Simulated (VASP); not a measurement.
# LiTl2B (P4/mmm) in VASP: further runs

One crystal, LiTl2B, is run at these levels: PBE; tasks: single point.

Program: VASP 6.6.1. These are calculated values, not measurements. Logs are shortened: lines on timing, memory, paths and dates and some standing lists are left out, and cuts for length are marked.

**1. The cell of the first run**

The structure is tetragonal, space group P4/mmm (No. 123). Conventional cell: a = 3.853 Å, b = 3.853 Å, c = 5.477 Å, α = 90.00°, β = 90.00°, γ = 90.00°. Li (site symmetry 4/mmm) has 6 Tl at 2.72 to 2.74 Å as nearest neighbours. Tl (site symmetry 4/mmm) is surrounded by 4 Li at 2.72 Å and 2 B at 2.74 Å. Tl (site symmetry 4/mmm) has 4 B at 2.72 Å and 2 Li at 2.74 Å as nearest neighbours. B (site symmetry 4/mmm) is surrounded by 6 Tl at 2.72 to 2.74 Å.

The cell was built by a generator and needn't be a form met in nature.

**2. Single point, PBE (species swapped into the LiTiO2 type (P4/mmm, No. 123))**

File INCAR:

```
PREC = Accurate
ENCUT = 520
EDIFF = 1E-7
ISMEAR = 0
SIGMA = 0.1
LREAL = False
LASPH = True
NELM = 100
ALGO = Fast
ISIF = 2
LWAVE = False
LCHARG = False
GGA = PE
NBANDS = 24
```

File KPOINTS:

```
Automatic mesh
0
Gamma
  12 12 8
```

File POSCAR:

```
LiTl2B
1.0
    3.8532703918      0.0000000000      0.0000000000
    0.0000000000      3.8532703918      0.0000000000
    0.0000000000      0.0000000000      5.4770313953
Li Tl B
1 2 1
Direct
    0.5000000000      0.5000000000      0.0000000000
    0.0000000000      0.0000000000      0.0000000000
    0.5000000000      0.5000000000      0.5000000000
    0.0000000000      0.0000000000      0.5000000000
```

Potentials or basis: VASP PAW PBE potentials, release 64 (Li_sv, Tl_d, B).

On the command line:

```console
$ cat potpaw_PBE.64/Li_sv/POTCAR potpaw_PBE.64/Tl_d/POTCAR potpaw_PBE.64/B/POTCAR > POTCAR
$ mpirun -np 1 vasp_std > vasp.out
```

OUTCAR:

```text
PREC = Accurate
   ENCUT = 520
   EDIFF = 1E-7
   ISMEAR = 0
   LREAL = False
   LASPH = True
   NELM = 100
   ISIF = 2
   GGA = PE

 ion  position               nearest neighbor table
   1  0.500  0.500  0.000-   2 2.72   2 2.72   2 2.72   2 2.72   3 2.74   3 2.74
   2  0.000  0.000  0.000-   1 2.72   1 2.72   1 2.72   1 2.72   4 2.74   4 2.74   3 3.86   3 3.86
                             3 3.86   3 3.86   3 3.86   3 3.86   3 3.86   3 3.86
   3  0.500  0.500  0.500-   4 2.72   4 2.72   4 2.72   4 2.72   1 2.74   1 2.74   2 3.86   2 3.86
                             2 3.86   2 3.86   2 3.86   2 3.86   2 3.86   2 3.86
   4  0.000  0.000  0.500-   3 2.72   3 2.72   3 2.72   3 2.72   2 2.74   2 2.74

  LATTYP: Found a simple tetragonal cell.
 ALAT       =     3.8532703918
 C/A-ratio  =     1.4213981471

  Lattice vectors:

 A1 = (   3.8532703918,   0.0000000000,   0.0000000000)
 A2 = (   0.0000000000,   3.8532703918,   0.0000000000)
 A3 = (   0.0000000000,   0.0000000000,   5.4770313953)

Analysis of symmetry for initial positions (statically):
=====================================================================
 Subroutine PRICEL returns:
 Original cell was already a primitive cell.

 Routine SETGRP: Setting up the symmetry group for a
 simple tetragonal supercell.

 Subroutine GETGRP returns: Found 16 space group operations
 (whereof 16 operations were pure point group operations)
 out of a pool of 16 trial point group operations.

The static configuration has the point symmetry D_4h.

Analysis of symmetry for dynamics (positions and initial velocities):
=====================================================================
 Subroutine PRICEL returns:
 Original cell was already a primitive cell.

 Routine SETGRP: Setting up the symmetry group for a
 simple tetragonal supercell.

 Subroutine GETGRP returns: Found 16 space group operations
 (whereof 16 operations were pure point group operations)
 out of a pool of 16 trial point group operations.

The dynamic configuration has the point symmetry D_4h.

 Subroutine INISYM returns: Found 16 space group operations
 (whereof 16 operations are pure point group operations),
 and found     1 'primitive' translations

----------------------------------------------------------------------------------------

                                     Primitive cell

  volume of cell :      81.3213

  direct lattice vectors                    reciprocal lattice vectors
     3.853270392  0.000000000  0.000000000     0.259519810  0.000000000  0.000000000
     0.000000000  3.853270392  0.000000000     0.000000000  0.259519810  0.000000000
     0.000000000  0.000000000  5.477031395     0.000000000  0.000000000  0.182580659

  length of vectors
     3.853270392  3.853270392  5.477031395     0.259519810  0.259519810  0.182580659

  position of ions in fractional coordinates (direct lattice)
     0.500000000  0.500000000  0.000000000
     0.000000000  0.000000000  0.000000000
     0.500000000  0.500000000  0.500000000
     0.000000000  0.000000000  0.500000000

  ion indices of the primitive-cell ions
   primitive index   ion index
                 1           1
                 2           2
                 3           3
                 4           4

----------------------------------------------------------------------------------------

 KPOINTS: Automatic mesh

Automatic generation of k-mesh.
 Grid dimensions read from file:
 generate k-points for:   12   12    8

 Generating k-lattice:

  Cartesian coordinates                     Fractional coordinates (reciprocal lattice)
     0.021626651  0.000000000  0.000000000     0.083333333  0.000000000  0.000000000
     0.000000000  0.021626651  0.000000000     0.000000000  0.083333333  0.000000000
     0.000000000  0.000000000  0.022822582     0.000000000  0.000000000  0.125000000

  Length of vectors
     0.021626651  0.021626651  0.022822582

  Shift w.r.t. Gamma in fractional coordinates (k-lattice)
     0.000000000  0.000000000  0.000000000

 Subroutine IBZKPT returns following result:
 ===========================================

 Found    140 irreducible k-points:

 Following reciprocal coordinates:
            Coordinates               Weight
  0.000000  0.000000  0.000000      1.000000
  0.083333  0.000000  0.000000      4.000000
  0.166667  0.000000  0.000000      4.000000
  0.250000  0.000000  0.000000      4.000000
  0.333333  0.000000  0.000000      4.000000
  0.416667  0.000000  0.000000      4.000000
[... 16 lines left out ...]
  0.333333  0.333333  0.000000      4.000000
  0.416667  0.333333  0.000000      8.000000
 [... further k-points ...]
   k-points           NKPTS =    140   k-points in BZ     NKDIM =    140   number of bands    NBANDS=     24
   number of dos      NEDOS =    301   number of ions     NIONS =      4
   total plane-waves  NPLWV =  37800
   dimension x,y,z NGX =    30 NGY =   30 NGZ =   42
   dimension x,y,z NGXF=    60 NGYF=   60 NGZF=   84
   ions per type =               1   2   1
   NGX,Y,Z   is equivalent  to a cutoff of  12.94, 12.94, 12.75 a.u.
   NGXF,Y,Z  is equivalent  to a cutoff of  25.89, 25.89, 25.50 a.u.
 SYSTEM =  unknown system
   PREC   = accura    normal or accurate (medium, high low for compatibility)
   ISTART =      0    job   : 0-new  1-cont  2-samecut
   ICHARG =      2    charge: 1-file 2-atom 10-const
   ISPIN  =      1    spin polarized calculation?
   LNONCOLLINEAR =      F non collinear calculations
   LSORBIT =      F    spin-orbit coupling
   LASPH  =      T    aspherical Exc in radial PAW
   ENCUT  =  520.0 eV  38.22 Ry    6.18 a.u.   7.16  7.16 10.18*2*pi/ulx,y,z
   NELM   =    100;   NELMIN=  2; NELMDL= -5     # of ELM steps
   EDIFF  = 0.1E-06   stopping-criterion for ELM
   LREAL  =      F    real-space projection
   EDIFFG = 0.1E-05   stopping-criterion for IOM
   NSW    =      0    number of steps for IOM
   IBRION =     -1    ionic relax: 0-MD 1-quasi-New 2-CG
   NFREE  =      0    steps in history (QN), initial steepest desc. (CG)
   ISIF   =      2    stress and relaxation
   ISYM   =      2    0-nonsym 1-usesym 2-fastsym
   POTIM  = 0.5000    time-step for ionic-motion
   TEBEG  =    0.0;   TEEND  =   0.0 temperature during run
   PSTRESS=    0.0 pullay stress
   NELECT =      32.0000    total number of electrons
   NUPDOWN=      -1.0000    fix difference up-down
   EMIN   =  10.00;   EMAX   =-10.00  energy-range for DOS
   EFERMI =   0.00;   METHOD = LEGACY
   ISMEAR =     0;   SIGMA  =   0.10  broadening in eV -4-tet -1-fermi 0-gaus
   EFERMI_NEDOS =   21; number of points for ismear=-14 and -15
   IALGO  =     68    algorithm
   IMIX   =      4    mixing-type and parameters
     AMIX     =   0.40;   BMIX     =  1.00
     AMIX_MAG =   1.60;   BMIX_MAG =  1.00
  volume/ion in A,a.u.               =      20.33       137.20
  Fermi-wavevector in a.u.,A,eV,Ry     =   1.199656  2.267021 19.581160  1.439175
  Thomas-Fermi vector in A             =   2.335513
   LORBIT       =      0    0 simple, 1 ext, 2 COOP (PROOUT), +10 PAW based schemes
   GGA     = PE    functional components
   LHFCALC =     F    Hartree Fock is set to
   AEXX    =    0.0000 exact exchange contribution
   IVDW    =     0    specifies the selected vdW correction
   LEPSILON=     F    determine dielectric tensor
   LRPA    =     F    only Hartree local field effects (RPA)
 non-spin polarized calculation
 RMM-DIIS sequential band-by-band and
 Gauss-broadening in eV      SIGMA  =   0.10
  energy-cutoff  :      520.00
  volume of cell :       81.32
 maximum number of plane-waves:      2220
 NGX is ok and might be reduce to    30
   NGX = 15   NGY = 15   NGZ = 21

 number of electron      31.9999991 magnetization

 Free energy of the ion-electron system (eV)
  ---------------------------------------------------
  ext. energy  EPLUGINS =         0.00000000
  ---------------------------------------------------
  free energy    TOTEN  =        -9.85033732 eV

  energy without entropy =       -9.84241715  energy(sigma->0) =       -9.84637724

 E-fermi :   5.3451     XC(G=0):  -9.8871

 val. band max:        5.3444867543   @ k =   0.1667   0.0000   0.1250
 cond. band min:       5.3516273361   @ k =   0.3333   0.0000   0.2500
 fundamental gap:      0.0071405818
 Fermi energy:         5.3450532941

 k-point     1 :       0.0000    0.0000    0.0000
  band No.  band energies     occupation
      1     -41.4756      2.00000
      2      -6.4414      2.00000
      3      -6.3330      2.00000
      4      -6.1786      2.00000
      5      -6.1094      2.00000
      6      -6.1094      2.00000
[... 16 lines left out ...]
     23      14.5155      0.00000
     24      14.8529      0.00000

 k-point     2 :       0.0833    0.0000    0.0000
  band No.  band energies     occupation
      1     -41.4755      2.00000
      2      -6.4281      2.00000
      3      -6.3223      2.00000
      4      -6.1849      2.00000
      5      -6.1116      2.00000
      6      -6.1048      2.00000
[... 16 lines left out ...]
     23      13.9821      0.00000
     24      14.4744      0.00000

 k-point     3 :       0.1667    0.0000    0.0000
  band No.  band energies     occupation
      1     -41.4755      2.00000
      2      -6.3941      2.00000
      3      -6.2915      2.00000
      4      -6.2019      2.00000
      5      -6.1169      2.00000
      6      -6.0916      2.00000
[... 16 lines left out ...]
     23      13.4179      0.00000
     24      13.5763      0.00000
[... 514 lines left out ...]
 k-point    23 :       0.3333    0.3333    0.0000
  band No.  band energies     occupation
      1     -41.4749      2.00000
      2      -6.3476      2.00000
      3      -6.3405      2.00000
      4      -6.2140      2.00000
      5      -6.1645      2.00000
      6      -6.0746      2.00000
[... 16 lines left out ...]
     23      12.8486      0.00000
     24      13.3958      0.00000

 k-point    24 :       0.4167    0.3333    0.0000
  band No.  band energies     occupation
      1     -41.4748      2.00000
      2      -6.3773      2.00000
      3      -6.3588      2.00000
      4      -6.2236      2.00000
      5      -6.1979      2.00000
      6      -6.0433      2.00000
[... 16 lines left out ...]
     23      12.3883      0.00000
     24      13.7811      0.00000

 [... further k-points ...]

------------------------ aborting loop because EDIFF is reached ----------------------------------------

  FORCE on cell =-STRESS in cart. coord.  units (eV):
  Direction    XX          YY          ZZ          XY          YZ          ZX
  --------------------------------------------------------------------------------------
  -------------------------------------------------------------------------------------
  Total       -0.0320078     -0.0320078     -0.0364360      0.0000000      0.0000000     -0.0000000
  in kB       -0.6306120     -0.6306120     -0.7178550      0.0000000      0.0000000     -0.0000000
  external PRESSURE =      -0.6596930 kB  Pullay stress =       0.0000000 kB

 VOLUME and BASIS-vectors are now :
 -----------------------------------------------------------------------------
  energy-cutoff  :      520.00
  volume of cell :       81.32
      direct lattice vectors                 reciprocal lattice vectors
     3.853270392  0.000000000  0.000000000     0.259519810  0.000000000  0.000000000
     0.000000000  3.853270392  0.000000000     0.000000000  0.259519810  0.000000000
     0.000000000  0.000000000  5.477031395     0.000000000  0.000000000  0.182580659

 POSITION                                       TOTAL-FORCE (eV/Angst)
 -----------------------------------------------------------------------------------
      1.92664      1.92664      0.00000         0.000000      0.000000      0.000000
      0.00000      0.00000      0.00000         0.000000      0.000000      0.000000
      1.92664      1.92664      2.73852         0.000000      0.000000      0.000000
      0.00000      0.00000      2.73852         0.000000      0.000000      0.000000
 -----------------------------------------------------------------------------------
    total drift:                                0.000000      0.000000      0.000000

  FREE ENERGIE OF THE ION-ELECTRON SYSTEM (eV)
  ---------------------------------------------------
  free  energy   TOTEN  =        -9.8503373235 eV

  energy  without entropy=       -9.8424171475  energy(sigma->0) =       -9.84637724
```

It took 9.8 min on 1 thread of Intel Xeon Platinum 8175M at 2.50GHz (Skylake/Cascade Lake), shared host; peak memory 0.37 GiB.

Results:

```
Free energy            : -9.8503 eV
Band gap on the k mesh : none (metal or under the smearing width)
```

Caveat: the cutoff is under 1.25 times the usual one of these potentials, so pressure, stress and relaxed cells hold a basis-set (Pulay) error. Spin-orbit coupling is left out, which matters for the levels of Tl.

**3. Single point, PBE (species swapped into the LiTiO2 type (P4/mmm, No. 123))**

File INCAR:

```
SYSTEM = LiTl2B
PREC = Accurate ; ENCUT = 520
EDIFF = 1E-6 ; ISMEAR = 0
SIGMA = 0.1 ; LREAL = .FALSE.
LASPH = .TRUE. ; NELM = 100
ALGO = Normal ; ISIF = 2
LWAVE = .FALSE. ; LCHARG = .TRUE.
GGA = PE ; LELF = .TRUE.
LVHAR = .TRUE. ; NBANDS = 24
```

File KPOINTS:

```
regular mesh
0
G
  6 6 4
  0 0 0
```

File POSCAR:

```
LiTl2B
1.0
    3.6905210300      0.0000000000      0.0000000000
    0.0000000000      3.6905210300      0.0000000000
    0.0000000000      0.0000000000      4.9655723500
Li Tl B
1 2 1
Direct
    0.5000000000      0.5000000000      0.0000000000
    0.0000000000      0.0000000000      0.0000000000
    0.5000000000      0.5000000000      0.5000000000
    0.0000000000      0.0000000000      0.5000000000
```

Potentials or basis: VASP PAW PBE potentials, release 64 (Li_sv, Tl_d, B).

On the command line:

```console
$ cat potpaw_PBE.64/Li_sv/POTCAR potpaw_PBE.64/Tl_d/POTCAR potpaw_PBE.64/B/POTCAR > POTCAR
$ mpirun -np 1 vasp_std > vasp.out
```

It took 32 s on 1 thread of Intel Xeon Platinum 8259CL at 2.50GHz (Skylake/Cascade Lake), shared host; peak memory 0.2 GiB.

Results (log left out):

| Item | Value |
| --- | --- |
| Free energy | -9.3925 eV |
| Band gap on the k mesh | none (metal or under the smearing width) |

Levels at points of the mesh, in eV from the Fermi level:
```tsv
k point	band 13	band 14	band 15	band 16	band 17	band 18	band 19	band 20
(0.00, 0.00, 0.00)	-4.91	-4.25	-1.00	-1.00	0.07	2.72	3.71	3.71
(0.50, 0.00, 0.00)	-7.65	-3.10	-2.07	-0.02	0.03	1.51	4.26	4.31
(0.50, 0.50, 0.00)	-4.98	-4.41	-4.41	-1.71	-0.92	0.23	0.23	0.95
(0.00, 0.00, 0.50)	-8.87	-0.59	-0.19	-0.19	2.59	2.59	2.98	3.55
(0.50, 0.00, 0.50)	-7.14	-7.07	-3.30	2.13	3.62	4.14	4.34	5.16
(0.50, 0.50, 0.50)	-5.17	-5.00	-3.11	-3.11	-1.74	-1.74	1.23	4.61
```

Caveat: the cutoff is under 1.25 times the usual one of these potentials, so pressure, stress and relaxed cells hold a basis-set (Pulay) error. Spin-orbit coupling is left out, which matters for the levels of Tl.
